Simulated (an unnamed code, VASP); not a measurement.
# H4C9 (armchair C ribbon N=9 H2 edges) in two plane-wave programs, part 2 of 2

Wanted: the spread between two codes on one cell, functional and k mesh. The cell is taken from a series of runs on this material, whose earlier steps may have relaxed, scaled, displaced or heated it; both programs get it as it stands. Other levels of theory on this material are compared in a session of their own.

VASP 6.6.1 and the unnamed code.

So far: Set-up; VASP: single point, LDA.

## (3) the unnamed code: single point, LDA

Level of this step: the unnamed code beside VASP: Kohn-Sham DFT, plane waves, LDA (unnamed code).

The unnamed code runs on its default PAW (the set named soft_2) files.

The same cell, functional (in two slightly different forms), mesh and smearing now go to the unnamed code, which takes its cutoff from its data sets.

Contents of input.yaml:

```yaml
crystal:
  lattice:
    - [17.981, 0.0, 0.0]
    - [0.0, 8.76, 0.0]
    - [0.0, 0.0, 4.3011900547]
  atoms:
    - { symbol: C, position: [0.22107549, 0.5, 0.989100459] }
    - { symbol: C, position: [0.36286925, 0.5, 0.9987693] }
    - { symbol: C, position: [0.5, 0.5, 0.001315466] }
    - { symbol: C, position: [0.63713075, 0.5, 0.9987693] }
    - { symbol: C, position: [0.77892451, 0.5, 0.989100459] }
    - { symbol: C, position: [0.22107549, 0.5, 0.344232874] }
    - { symbol: C, position: [0.36286925, 0.5, 0.334564034] }
    - { symbol: C, position: [0.5, 0.5, 0.332017867] }
    - { symbol: C, position: [0.63713075, 0.5, 0.334564034] }
    - { symbol: C, position: [0.77892451, 0.5, 0.344232874] }
    - { symbol: H, position: [0.189060167, 0.599147151, 0.427835151] }
    - { symbol: H, position: [0.189060167, 0.400852849, 0.427835151] }
    - { symbol: H, position: [0.810939833, 0.599147151, 0.427835151] }
    - { symbol: H, position: [0.810939833, 0.400852849, 0.427835151] }
    - { symbol: C, position: [0.295270415, 0.5, 0.505083056] }
    - { symbol: C, position: [0.431258072, 0.5, 0.499914864] }
    - { symbol: C, position: [0.568741928, 0.5, 0.499914864] }
    - { symbol: C, position: [0.704729585, 0.5, 0.505083056] }
    - { symbol: C, position: [0.295270415, 0.5, 0.828250277] }
    - { symbol: C, position: [0.431258072, 0.5, 0.83341847] }
    - { symbol: C, position: [0.568741928, 0.5, 0.83341847] }
    - { symbol: C, position: [0.704729585, 0.5, 0.828250277] }
    - { symbol: H, position: [0.189060167, 0.599147151, 0.905498182] }
    - { symbol: H, position: [0.189060167, 0.400852849, 0.905498182] }
    - { symbol: H, position: [0.810939833, 0.599147151, 0.905498182] }
    - { symbol: H, position: [0.810939833, 0.400852849, 0.905498182] }
kpoints:
  mp_grid: { grid: [1, 1, 14] }
  band_path: { path: ["Γ", Z], npoints: 50 }
scf:
  occupations: { method: fermi_dirac, width: 0.05 }
hamiltonian:
  xc: lda
```

The run is started by

```sh
dft run input.yaml --threads 8 --pin off --max-ram 16384MiB --backend cpu --events-out ev --progress --plain --runs-dir out
```

Numbers of over 12 decimals in the logs are rounded to 6 here.

The log of the run:

```text
Engine: dft, x86_64-unknown-linux-gnu
Pseudopotentials: kind: paw
Pseudopotential: C, paw, valence charge 4, recommended cutoff 420 eV (normal), C.paw
Pseudopotential: H, paw, valence charge 1, recommended cutoff 420 eV (normal), H.paw
Functional definition: SPW92
  exchange = slater_x
  correlation = pw_c
Crystal: 26 atoms, lattice volume = 677.496 Å³
Basis set: ecut = 420 eV, 13267 PW (Γ)
Bands: 66, of which v1, the nominal top of the filled ones, is band 40 counted from 1 (39 counted from 0)
Symmetry: 8 space group operations
Space group: Pmmm (ITA 47), of the structure as read, at distance tolerance 8.8e-5 Å
k-points: 8 of 14
Non-local potential: C, projectors of the file, l = 0: 2, l = 1: 2, l = 2: 1
Non-local potential: H, projectors of the file, l = 0: 2, l = 1: 1
PAW form: soft (Blöchl's): semilocal exchange-correlation on the pseudo side does not see the compensation charge
PAW frozen core: C, regenerated for the run's functional, and the local potential with it (the file was generated under x = pbe(κ = 0.804, μ = 0.219515), c = pbe(β = 0.066725))
PAW one-centre angular grid: C, 110 points (default); XC on 64 Gauss nodes
PAW one-centre angular grid: H, 110 points (default); XC on 64 Gauss nodes
Initial density: superposition of atomic densities (neutral atoms: chi_scale 0, normalization atom), corrected by the library's trained network
Initial wavefunctions: pseudopotential atomic-orbital guess
Functional: x = slater, c = lda
SCF iter   1: F=—  HF=-4498.279061 eV  |F-HF|=—  |Δ(HF+E_count)|=         —  Δρ=4.85e-3  dr2=3.05e-1  ethr=1.77e-3  ⟨swp⟩=8.0  Hψ=2910  notcnv=0  defer=116
preconditioner: auto → Resta (q_TF=auto, 1.911 Å⁻¹)  ε∞=1.8  [insulator: Δε(μ)=1.484 eV  Ē_g=14.170 eV  σ=0.050 eV  W_gap=1.00  n_scr=80 (ndim 8)  ℏωp=12.8 eV  f_vac=0.647  D(μ)=0.00/eV (n_scr^D=0)  ε∞_Penn≈1.8  vacuum switching on, ρ_ref=1.5e-2 e/Å³]
SCF iter   2: F=—  HF=-4498.197295 eV  |F-HF|=—  |Δ(HF+E_count)|=   8.18e-2  Δρ=2.30e-3  dr2=3.54e-2  ethr=3.82e-4  ⟨swp⟩=2.6  Hψ=841  notcnv=0  defer=149
SCF iter   3: F=—  HF=-4498.198999 eV  |F-HF|=—  |Δ(HF+E_count)|=   1.70e-3  Δρ=1.10e-3  dr2=1.18e-2  ethr=4.42e-5  ⟨swp⟩=2.0  Hψ=664  notcnv=0  defer=149
SCF iter   4: F=—  HF=-4498.200280 eV  |F-HF|=—  |Δ(HF+E_count)|=   1.28e-3  Δρ=4.84e-4  dr2=2.78e-3  ethr=1.48e-5  ⟨swp⟩=2.0  Hψ=659  notcnv=0  defer=149
SCF iter   5: F=—  HF=-4498.200764 eV  |F-HF|=—  |Δ(HF+E_count)|=   4.84e-4  Δρ=1.24e-4  dr2=1.45e-4  ethr=3.48e-6  ⟨swp⟩=2.1  Hψ=606  notcnv=0  defer=149
SCF iter   6: F=—  HF=-4498.200851 eV  |F-HF|=—  |Δ(HF+E_count)|=   8.77e-5  Δρ=3.64e-5  dr2=1.17e-5  ethr=1.81e-7  ⟨swp⟩=2.0  Hψ=701  notcnv=0  defer=149
SCF iter   7: F=—  HF=-4498.200612 eV  |F-HF|=—  |Δ(HF+E_count)|=   2.40e-4  Δρ=1.19e-5  dr2=8.37e-7  ethr=1.46e-8  ⟨swp⟩=2.0  Hψ=775  notcnv=0  defer=149
SCF iter   8: F=—  HF=-4498.200614 eV  |F-HF|=—  |Δ(HF+E_count)|=   1.65e-6  Δρ=3.45e-6  dr2=1.02e-7  ethr=1.25e-10  ⟨swp⟩=24.8  Hψ=4324  notcnv=0
SCF iter   9: F=-4498.200614 eV  HF=-4498.200614 eV  |F-HF|=1.18e-9  |Δ(HF+E_count)|=   1.41e-8  Δρ=7.57e-7  dr2=3.04e-9  ethr=1.25e-10  ⟨swp⟩=5.2  Hψ=1525  notcnv=0
SCF 1 converged in 9 iterations: F = -4498.200614 eV  dr2 = 3.04e-9
  greatest PAW one-centre occupation: 0.662 electrons in one spin orbital (limit 2), on the C atom at site 7 (counted from 0), in its partial waves of l = 0
NSCF: frozen V_eff on 51 k-points
SCF converged after 9 iterations
Free energy (F): -4498.200614 eV
Harris-Foulkes:  -4498.200614 eV  (|F-HF|=1.18e-9)
Internal energy: -4498.200613 eV  (E = F + TS)
E sigma→0 (E₀):  -4498.200613 eV
Entropy (-TS):   -0.000000 eV (-0.000 meV/atom)
Fermi energy:    -0.870297 eV
--- Per-component energies (eV) ---
  E_band       = -783.218946
  E_kinetic    = 1744.718697
  E_local      = -15610.025552  (includes V_loc(G=0)·N_el)
  E_nonlocal   = 521.431380
  E_hartree    = 6928.304760
  E_xc         = -923.845613
  E_vxc        = -1152.955003  (∫ρ·V_xc dr)
  E_paw        = -1657.803375  (= ΣΔE_a)
  E_vpaw       = -142.986808  (= ΣTr[D̂ρ^β])
  E_aug_tail   = -0.010342  (compensation charges beyond the density's cutoff)
  E_ewald      = 4497.898446
  E_core_change = 1.130985  (= ΣΔE_core)
  E_smearing   = -0.000000  (= −TS)
  E_closure    = -0.000000  (closes the sum)
  Σ components = -4498.200614   (vs F -4498.200614, Δ=0.00e0)
--- Band table (eV; the first three rows and the last of 8) ---
  k-point 0: bands = [... 36 lower, -3.5093, -2.9250, -1.8666, -1.5987, -0.1251, -0.0813, 0.5433, 1.1711, ... 22 higher]
  k-point 1: bands = [... 36 lower, -3.4813, -3.1175, -2.1118, -1.6992, -0.0392, 0.1828, 0.7772, 1.2101, ... 22 higher]
  k-point 2: bands = [... 36 lower, -3.5825, -3.4088, -2.6213, -1.9550, 0.1764, 0.7476, 1.3271, 1.3636, ... 22 higher]
  k-point 7: bands = [... 36 lower, -5.1658, -4.0793, -3.6812, -2.9570, 0.8340, 1.9169, 2.0353, 2.9642, ... 22 higher]
```

It took 32 s on 8 threads of Intel Xeon at 2.50GHz (Skylake/Cascade Lake), shared host; peak memory 2.5 GiB.

In the SCF lines HF is the Harris–Foulkes energy and dr2 the Hartree energy of the density residual, in eV; the loop may stop once dr2 is under the threshold and the program's other checks hold. Hψ counts applications of the Hamiltonian.

## (4) Comparison

Known differences besides the potentials themselves: the cutoff is 420 eV in the unnamed code and 520 eV in VASP; VASP's log shows a relativistic correction to its local exchange, the unnamed code's none. Total energies have different zeros and are not compared.

The two programs side by side:

```tsv
quantity	unnamed code	VASP	difference
gap on the k mesh (eV)	1.474	1.474	-0.001
```

A gap on the mesh is an upper bound, since the band edges may lie between its points.

## (5) VASP: single point, PBEsol

With cell and atoms fixed, the geometry can't cause a difference; cores, projectors, grids and the points listed under the comparison can.

Contents of INCAR:

```
SYSTEM = H4C9
PREC = Accurate
ENCUT = 520
EDIFF = 1E-06
NELM = 120
ISMEAR = -1
SIGMA = 0.05
LREAL = .FALSE.
ALGO = Normal
GGA = PS
NBANDS = 60
LORBIT = 11
LWAVE = .FALSE.
LCHARG = .FALSE.
ISIF = 2
LASPH = .TRUE.
GGA_COMPAT = .FALSE.
EFERMI = MIDGAP
KPAR = 4
```

Contents of POSCAR:

```
H4C9
1.0
   17.9810000000      0.0000000000      0.0000000000
    0.0000000000      8.7600000000      0.0000000000
    0.0000000000      0.0000000000      4.3011900547
C H
18 8
Direct
    0.2210754900      0.5000000000      0.9891004590
    0.3628692500      0.5000000000      0.9987692995
    0.5000000000      0.5000000000      0.0013154660
    0.6371307500      0.5000000000      0.9987692995
    0.7789245100      0.5000000000      0.9891004590
    0.2210754900      0.5000000000      0.3442328740
    0.3628692500      0.5000000000      0.3345640335
    0.5000000000      0.5000000000      0.3320178670
    0.6371307500      0.5000000000      0.3345640335
    0.7789245100      0.5000000000      0.3442328740
    0.2952704150      0.5000000000      0.5050830560
    0.4312580720      0.5000000000      0.4999148635
    0.5687419280      0.5000000000      0.4999148635
    0.7047295850      0.5000000000      0.5050830560
    0.2952704150      0.5000000000      0.8282502770
    0.4312580720      0.5000000000      0.8334184695
    0.5687419280      0.5000000000      0.8334184695
    0.7047295850      0.5000000000      0.8282502770
    0.1890601670      0.5991471510      0.4278351510
    0.1890601670      0.4008528490      0.4278351510
    0.8109398330      0.5991471510      0.4278351510
    0.8109398330      0.4008528490      0.4278351510
    0.1890601670      0.5991471510      0.9054981820
    0.1890601670      0.4008528490      0.9054981820
    0.8109398330      0.5991471510      0.9054981820
    0.8109398330      0.4008528490      0.9054981820
```

Contents of KPOINTS:

```
Automatic mesh
0
Gamma
1 1 14
0 0 0
```

The projector-augmented-wave data sets are C and H (PBE family, release 64).

The run is started by

```sh
mpirun -np 4 vasp_std
```

The log of the run:

```text
[banner, memory and clock lines left out]
running    4 mpi-ranks, on    1 nodes
[...]
[... a notice as in an earlier step ...]

 [... a notice as in an earlier step ...]

 LDA part: xc-table for (Slater+PW92), standard interpolation
 POSCAR, INCAR and KPOINTS ok, starting setup
[...]
entering main loop
       N       E                     dE             d eps       ncg     rms          rms(c)
DAV:   1     0.601940451964E+03    0.60194E+03   -0.30902E+04   984   0.104E+03
DAV:   2    -0.110190860741E+03   -0.71213E+03   -0.67268E+03  1408   0.247E+02
DAV:   3    -0.212757326507E+03   -0.10257E+03   -0.10199E+03  1216   0.980E+01
DAV:   4    -0.216042896829E+03   -0.32856E+01   -0.32761E+01  1248   0.217E+01
[...]
DAV:  21    -0.200425363517E+03   -0.23822E-05   -0.33808E-07   776   0.233E-03    0.108E-03
DAV:  22    -0.200425364866E+03   -0.13490E-05   -0.10387E-07   700   0.123E-03    0.331E-04
DAV:  23    -0.200425365155E+03   -0.28906E-06   -0.90312E-08   728   0.113E-03
   1 F= -.20042537E+03 E0= -.20042537E+03  d E =-.134199E-06
```

From OUTCAR (step 5):

```text
  Total       -2.5253936      0.5852426     -3.2290314      0.0000000      0.0000000      0.0000000
  in kB       -5.9721826      1.3840123     -7.6361819      0.0000000      0.0000000      0.0000000
  external PRESSURE =      -4.0747841 kB  Pullay stress =       0.0000000 kB

 POSITION                                       TOTAL-FORCE (eV/Angst)
 -----------------------------------------------------------------------------------
      3.97516      4.38000      4.25431         0.275730     -0.000000      0.123598
      6.52475      4.38000      4.29590         0.002525      0.000000      0.017091
      8.99050      4.38000      0.00566         0.000000      0.000000     -0.004144
     11.45625      4.38000      4.29590        -0.002525      0.000000      0.017091
     14.00584      4.38000      4.25431        -0.275730      0.000000      0.123598
      3.97516      4.38000      1.48061         0.275730      0.000000     -0.123598
      6.52475      4.38000      1.43902         0.002525      0.000000     -0.017091
      8.99050      4.38000      1.42807         0.000000      0.000000      0.004144
     11.45625      4.38000      1.43902        -0.002525      0.000000     -0.017091
     14.00584      4.38000      1.48061        -0.275730      0.000000     -0.123598
      5.30926      4.38000      2.17246        -0.035742      0.000000     -0.047184
      7.75445      4.38000      2.15023         0.007217      0.000000      0.008343
     10.22655      4.38000      2.15023        -0.007217      0.000000      0.008343
     12.67174      4.38000      2.17246         0.035742     -0.000000     -0.047184
[...]
-----------------------------------------------------------------------------------
    total drift:                                0.000000      0.000000      0.000106

  FREE ENERGIE OF THE ION-ELECTRON SYSTEM (eV)
  ---------------------------------------------------
  free  energy   TOTEN  =      -200.4253651549 eV

  energy  without entropy=     -200.4253650207  energy(sigma->0) =     -200.42536509

[... 2 parts as in an earlier step ...]

[... 1 further part left out ...]
[key lines of the parts left out:]
E-fermi :  -1.2468
```

## (6) the unnamed code: single point, PBEsol

The same cell, functional, mesh and smearing now go to the unnamed code, which takes its cutoff from its data sets.

The cell is taken from a series of runs on this material, whose earlier steps may have relaxed, scaled, displaced or heated it; both programs get it as it stands.

Changes to input.yaml since step 3:

```diff
@@ -38,2 +38,2 @@
 hamiltonian:
-  xc: lda
+  xc: pbesol
```

The run is started by

```sh
dft run input.yaml --threads 8 --pin off --max-ram 16384MiB --backend cpu --events-out ev --progress --plain --runs-dir out
```

The log of the run:

```text
[...]
Crystal: 26 atoms, lattice volume = 677.496 Å³
Basis set: ecut = 420 eV, 13267 PW (Γ)
Bands: 66, of which v1, the nominal top of the filled ones, is band 40 counted from 1 (39 counted from 0)
Symmetry: 8 space group operations
[...]
k-points: 8 of 14
[...]
--- Band table (eV; the first three rows and the last of 8) ---
  k-point 0: bands = [... 36 lower, -3.3254, -2.7434, -1.6835, -1.4083, 0.0653, 0.1194, 0.7541, 1.2880, ... 22 higher]
  k-point 1: bands = [... 36 lower, -3.2982, -2.9356, -1.9289, -1.5113, 0.1538, 0.3838, 0.9880, 1.3274, ... 22 higher]
  k-point 2: bands = [... 36 lower, -3.4003, -3.2270, -2.4400, -1.7717, 0.3745, 0.9505, 1.4452, 1.5754, ... 22 higher]
  k-point 7: bands = [... 36 lower, -4.9937, -3.8969, -3.5132, -2.7845, 1.0488, 2.1317, 2.2511, 3.1084, ... 22 higher]
[key lines of the parts left out:]
SCF converged after 8 iterations
Free energy (F): -4566.052224 eV
Fermi energy:    -0.678794 eV
```

The job ended after 29 s (8 threads of Intel Xeon at 2.50GHz (Skylake/Cascade Lake), shared host; peak memory 2.5 GiB).

## (7) Differences

What differs besides the data sets and the points named for the pairs above, as far as they apply: the unnamed code makes its cores anew for this functional, VASP keeps those of its PBE data sets. Total energies have different zeros and are not compared.

Both answers:

```tsv
quantity	unnamed code	VASP	difference
gap on the k mesh (eV)	1.474	1.474	-0.001
```

A gap on the mesh is an upper bound, since the band edges may lie between its points.

## (8) VASP: single point, r2SCAN

A single point takes one fixed geometry, so differences don't come from the geometry; what else differs is listed under the comparison.

Contents of INCAR:

```
SYSTEM = H4C9
PREC = Accurate
ENCUT = 580
EDIFF = 1E-06
NELM = 120
ISMEAR = -1
SIGMA = 0.05
LREAL = .FALSE.
ALGO = Normal
METAGGA = R2SCAN
LASPH = .TRUE.
NBANDS = 60
LORBIT = 11
LWAVE = .FALSE.
LCHARG = .FALSE.
ISIF = 2
GGA_COMPAT = .FALSE.
EFERMI = MIDGAP
LMIXTAU = .TRUE.
KPAR = 4
```

POSCAR is that of step 5.

KPOINTS is that of step 5.

The run is started by

```sh
mpirun -np 4 vasp_std
```

The log of the run:

```text
[banner, memory and clock lines left out]
running    4 mpi-ranks, on    1 nodes
[...]
[... a notice as in an earlier step ...]

 [... a notice as in an earlier step ...]

 LDA part: xc-table for (None), standard interpolation
 POSCAR, INCAR and KPOINTS ok, starting setup
[...]
entering main loop
       N       E                     dE             d eps       ncg     rms          rms(c)
DAV:   1     0.603935652141E+03    0.60394E+03   -0.32840E+04   976   0.114E+03
DAV:   2    -0.133088385890E+03   -0.73702E+03   -0.69216E+03  1408   0.255E+02
DAV:   3    -0.235618225652E+03   -0.10253E+03   -0.10195E+03  1208   0.992E+01
DAV:   4    -0.238663863004E+03   -0.30456E+01   -0.30370E+01  1240   0.210E+01
[...]
DAV:  31    -0.206680192380E+03   -0.58426E-05   -0.32111E-06   844   0.106E-02    0.194E-04
DAV:  32    -0.206680193692E+03   -0.13123E-05   -0.72037E-07   688   0.559E-03    0.179E-04
DAV:  33    -0.206680193796E+03   -0.10407E-06   -0.27083E-07   660   0.382E-03
   1 F= -.20668019E+03 E0= -.20668019E+03  d E =-.576679E-07
```

Hardware: 4 MPI ranks of Intel Xeon 6975P-C (Granite Rapids), shared host.

OUTCAR, selected parts (step 8):

```text
  Total       -4.4416513     -1.4134680     -4.6200489      0.0000000      0.0000000      0.0000000
  in kB      -10.5038489     -3.3426429    -10.9257329      0.0000000      0.0000000      0.0000000
  external PRESSURE =      -8.2574082 kB  Pullay stress =       0.0000000 kB

 POSITION                                       TOTAL-FORCE (eV/Angst)
 -----------------------------------------------------------------------------------
      3.97516      4.38000      4.25431        -0.110576      0.000000     -0.094641
      6.52475      4.38000      4.29590        -0.004422      0.000000     -0.035332
      8.99050      4.38000      0.00566         0.000000      0.000000      0.017244
     11.45625      4.38000      4.29590         0.004422      0.000000     -0.035332
     14.00584      4.38000      4.25431         0.110576      0.000000     -0.094641
      3.97516      4.38000      1.48061        -0.110576      0.000000      0.094641
      6.52475      4.38000      1.43902        -0.004422      0.000000      0.035332
      8.99050      4.38000      1.42807         0.000000      0.000000     -0.017244
     11.45625      4.38000      1.43902         0.004422      0.000000      0.035332
     14.00584      4.38000      1.48061         0.110576      0.000000      0.094641
      5.30926      4.38000      2.17246         0.085592      0.000000      0.084175
      7.75445      4.38000      2.15023        -0.011047      0.000000     -0.003819
     10.22655      4.38000      2.15023         0.011047      0.000000     -0.003819
     12.67174      4.38000      2.17246        -0.085592      0.000000      0.084175
[...]
-----------------------------------------------------------------------------------
    total drift:                                0.000000      0.000000      0.000000

  FREE ENERGIE OF THE ION-ELECTRON SYSTEM (eV)
  ---------------------------------------------------
  free  energy   TOTEN  =      -206.6801937963 eV

  energy  without entropy=     -206.6801937387  energy(sigma->0) =     -206.68019377

[... 1 part as in an earlier step ...]

[... 2 further parts left out ...]
[key lines of the parts left out:]
E-fermi :  -1.2327
```

## (9) the unnamed code: single point, r2SCAN

The same cell, functional, mesh and smearing now go to the unnamed code, which takes its cutoff from its data sets.

The cell is taken from a series of runs on this material, whose earlier steps may have relaxed, scaled, displaced or heated it; both programs get it as it stands.

Changes to input.yaml since step 6:

```diff
@@ -38,2 +38,2 @@
 hamiltonian:
-  xc: pbesol
+  xc: r2scan
```

The run is started by

```sh
dft run input.yaml --threads 8 --pin off --max-ram 16384MiB --backend cpu --events-out ev --progress --plain --runs-dir out
```

The log of the run:

```text
[...]
Crystal: 26 atoms, lattice volume = 677.496 Å³
Basis set: ecut = 500 eV, 17241 PW (Γ), exchange–correlation on 540×256×128 points (64 copies of the dense FFT grid, shifted against one another)
Bands: 66, of which v1, the nominal top of the filled ones, is band 40 counted from 1 (39 counted from 0)
Symmetry: 8 space group operations
[...]
k-points: 8 of 14
[...]
--- Band table (eV; the first three rows and the last of 8) ---
  k-point 0: bands = [... 36 lower, -3.4623, -2.8553, -1.7351, -1.4238, 0.1300, 0.2137, 0.9036, 1.7347, ... 22 higher]
  k-point 1: bands = [... 36 lower, -3.4354, -3.0563, -1.9935, -1.5387, 0.2302, 0.4932, 1.1499, 1.7748, ... 22 higher]
  k-point 2: bands = [... 36 lower, -3.5438, -3.3641, -2.5348, -1.8254, 0.4764, 1.0955, 1.7709, 1.8948, ... 22 higher]
  k-point 7: bands = [... 36 lower, -5.2419, -4.0680, -3.6978, -2.9224, 1.2196, 2.3688, 2.4956, 3.5975, ... 22 higher]
[key lines of the parts left out:]
SCF converged after 8 iterations
Free energy (F): -4657.698083 eV
Fermi energy:    -0.651751 eV
```

Elapsed: 51 s, on 8 threads of Intel Xeon at 2.50GHz (Skylake/Cascade Lake), shared host; peak memory 3.9 GiB.

## (10) Side by side

What differs besides the data sets and the points named for the pairs above, as far as they apply: VASP keeps PBE cores, the unnamed code makes them for the functional; the cutoff is 500 eV in the unnamed code and 580 eV in VASP. Total energies have different zeros and are not compared.

Both answers:

```tsv
quantity	unnamed code	VASP	difference
gap on the k mesh (eV)	1.554	1.554	0.000
```

A gap on the mesh is an upper bound, since the band edges may lie between its points.

## (11) Results

```
difference in gap on the k mesh (single point, LDA)    : -5.7e-4 eV
difference in gap on the k mesh (single point, PBEsol) : -8.3e-4 eV
difference in gap on the k mesh (single point, r2SCAN) : -8.0e-5 eV
```

What this shows: The difference in gap on the k mesh is -8.3e-4 eV (single point, PBEsol), within the 0.08 eV picked in this series as the mark of a large difference. 5 further pairs of this series are not shown here. Such differences can come from data sets, numerical settings and the points named under the comparisons, not from the functional's error against experiment.

[Lines on the potential files, build, host, timing and source positions are cut from VASP's logs without a mark.]

[Logs are printed without paths, hosts, clocks, repeated set-up lines and the standing remarks that a program may print on its own settings, such as how far it seeks lower states.]

[Hosts, paths, dates, database ids (printed as entryN), source tags and the programs' standing remarks are cut or masked in the printed files.]

[VASP runs that did not converge can be left out without a line of their own.]
